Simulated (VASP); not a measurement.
Calculation: LDA (Ceperley-Alder, Perdew-Zunger), VASP's LDA PAW potentials (set 64) (plane waves; VASP 6.6.1).

A VASP calculation is set up with these files.

File POSCAR:
```
MoN
1
    2.8311762298    -0.0000000000     0.0000000000
   -1.4155881149     2.4518707722    -0.0000000000
    0.0000000000     0.0000000000     2.8152308105
Mo N
1 1
Direct
  0.0000000000   0.0000000000   1.0000000000
  0.6666670000   0.3333330000   0.5000000000
```

**INCAR**
```
SYSTEM=MoN
PREC=Accurate; ENCUT=520; LREAL=.False.
LASPH=.True.
EDIFF=1E-7; NELM=100; ALGO=Normal
LMAXMIX=4
ISMEAR=-5
ISIF=2
LWAVE=.False.; LCHARG=.True.; LORBIT=11
NEDOS=601
```

File KPOINTS:
```
Automatic mesh
0
Gamma
17 17 14
0 0 0
```

POTCAR, in this order: Mo_sv N (LDA.64 set). Program: vasp_std.

The resulting files:

### OUTCAR
```
 ion  position               nearest neighbor table
   1  0.000  0.000  0.000-   2 2.16   2 2.16   2 2.16   2 2.16   2 2.16   2 2.16
   2  0.667  0.333  0.500-   1 2.16   1 2.16   1 2.16   1 2.16   1 2.16   1 2.16
  LATTYP: Found a hexagonal cell.
 ALAT       =     2.8311762298
 C/A-ratio  =     0.9943679171
 Subroutine PRICEL returns:
 Original cell was already a primitive cell.
 Subroutine GETGRP returns: Found 12 space group operations
The static configuration has the point symmetry D_3h.
The dynamic configuration has the point symmetry D_3h.
 Subroutine INISYM returns: Found 12 space group operations
 Subroutine IBZKPT returns following result:
 Found    264 irreducible k-points:

 Following reciprocal coordinates:
            Coordinates               Weight
  0.000000  0.000000  0.000000      1.000000
  0.058824  0.000000  0.000000      6.000000
  0.117647  0.000000  0.000000      6.000000
  0.176471  0.000000  0.000000      6.000000
  0.235294  0.000000  0.000000      6.000000
  0.294118  0.000000  0.000000      6.000000
  0.352941  0.000000  0.000000      6.000000
  0.411765  0.000000  0.000000      6.000000
...
```

File OSZICAR:
```
       N       E                     dE             d eps       ncg     rms          rms(c)
DAV:   1     0.143551151833E+03    0.14355E+03   -0.10626E+04  6880   0.147E+03
DAV:   2    -0.204904756898E+02   -0.16404E+03   -0.16103E+03  8144   0.411E+02
DAV:   3    -0.251075799288E+02   -0.46171E+01   -0.45673E+01  7606   0.692E+01
DAV:   4    -0.251450597286E+02   -0.37480E-01   -0.37494E-01  7754   0.573E+00
DAV:   5    -0.251453370355E+02   -0.27731E-03   -0.27879E-03  7494   0.427E-01    0.323E+01
DAV:   6    -0.227635320395E+02    0.23818E+01   -0.14174E+01  7595   0.375E+01    0.742E+00
DAV:   7    -0.224174729267E+02    0.34606E+00   -0.18005E+00  7499   0.135E+01    0.911E+00
DAV:   8    -0.223787124406E+02    0.38760E-01   -0.25897E-01  7089   0.565E+00    0.254E+00
DAV:   9    -0.223710435898E+02    0.76689E-02   -0.18084E-02  6959   0.158E+00    0.268E-01
DAV:  10    -0.223706181897E+02    0.42540E-03   -0.31220E-03  7399   0.617E-01    0.510E-02
DAV:  11    -0.223706065586E+02    0.11631E-04   -0.12973E-04  6999   0.137E-01    0.488E-02
DAV:  12    -0.223706055658E+02    0.99274E-06   -0.18311E-05  6944   0.467E-02    0.116E-03
DAV:  13    -0.223706057209E+02   -0.15509E-06   -0.21055E-07  6162   0.483E-03    0.102E-03
DAV:  14    -0.223706055677E+02    0.15325E-06   -0.30325E-08  3432   0.226E-03    0.338E-04
DAV:  15    -0.223706056334E+02   -0.65691E-07   -0.22653E-09  3432   0.693E-04
   1 F= -.22370606E+02 E0= -.22370606E+02  d E =0.000000E+00
```

File OUTCAR:
```
------------------------ aborting loop because EDIFF is reached ----------------------------------------
  FORCE on cell =-STRESS in cart. coord.  units (eV):
  Direction    XX          YY          ZZ          XY          YZ          ZX
  --------------------------------------------------------------------------------------
  Total        0.0715699      0.0715699     -0.0955875      0.0000000     -0.0000000      0.0000000
  in kB        5.8676287      5.8676298     -7.8366955      0.0000000     -0.0000000      0.0000000
  external PRESSURE =       1.2995210 kB  Pullay stress =       0.0000000 kB
  volume of cell :       19.54
      direct lattice vectors                 reciprocal lattice vectors
     2.831176230  0.000000000  0.000000000     0.353210086  0.203925919  0.000000000
    -1.415588115  2.451870772  0.000000000     0.000000000  0.407851838  0.000000000
     0.000000000  0.000000000  2.815230811     0.000000000  0.000000000  0.355210662
  FREE ENERGIE OF THE ION-ELECTRON SYSTEM (eV)
  ---------------------------------------------------
  free  energy   TOTEN  =       -22.3706056334 eV

  energy  without entropy=      -22.3706056334  energy(sigma->0) =      -22.37060563

 total charge

# of ion       s       p       d       tot
------------------------------------------
    1        2.299   6.262   4.081  12.642
    2        1.226   2.450   0.000   3.676
--------------------------------------------------
tot          3.525   8.712   4.081  16.319
```
(Selected blocks of OUTCAR.)

### OUTCAR
```
 val. band max:       14.1913611473   @ k =   0.2353   0.1176   0.0000

 cond. band min:      13.9920374203   @ k =   0.2941   0.1765   0.0000


 Fermi energy:        14.1482043314

 k-point     1 :       0.0000    0.0000    0.0000
  band No.  band energies     occupation
      1     -48.0531      2.00000
      2     -22.1747      2.00000
      3     -21.7258      2.00000
      4     -21.7258      2.00000
      5      -4.2168      2.00000
      6       8.2486      2.00000
      7       8.3094      2.00000
      8       8.3094      2.00000
      9      10.3020      2.00000
     10      15.1095      0.00000
     11      15.1095      0.00000
     12      15.9717      0.00000
     13      15.9717      0.00000

 k-point     2 :       0.0588    0.0000    0.0000
  band No.  band energies     occupation
      1     -48.0476      2.00000
      2     -22.1691      2.00000
      3     -21.7681      2.00000
      4     -21.7349      2.00000
      5      -4.1471      2.00000
      6       8.0177      2.00000
      7       8.3746      2.00000
      8       8.4547      2.00000
      9      10.1432      2.00000
     10      15.0800      0.00000
     11      15.2726      0.00000
     12      15.8327      0.00000
     13      15.9548      0.00000

 k-point     3 :       0.1176    0.0000    0.0000
  band No.  band energies     occupation
      1     -48.0318      2.00000
      2     -22.1530      2.00000
      3     -21.8881      2.00000
      4     -21.7607      2.00000
      5      -3.9465      2.00000
      6       7.5630      2.00000
      7       8.5611      2.00000
      8       8.6992      2.00000
      9       9.7396      2.00000
     10      14.9966      0.00000
     11      15.4750      0.00000
     12      15.6800      0.00000
     13      15.9163      0.00000

 k-point     4 :       0.1765    0.0000    0.0000
  band No.  band energies     occupation
      1     -48.0077      2.00000
      2     -22.1285      2.00000
      3     -22.0664      2.00000
...
```

For a metal the tetrahedron method with Blöchl corrections gives inexact stress and forces.

The structure comes from a computed database's MoN entry (P-6m2); how it stands against other phases isn't given here. It was relaxed first, which changed the volume by -5 %. The electron count is odd and the run is not spin-polarised, which forces a metal.
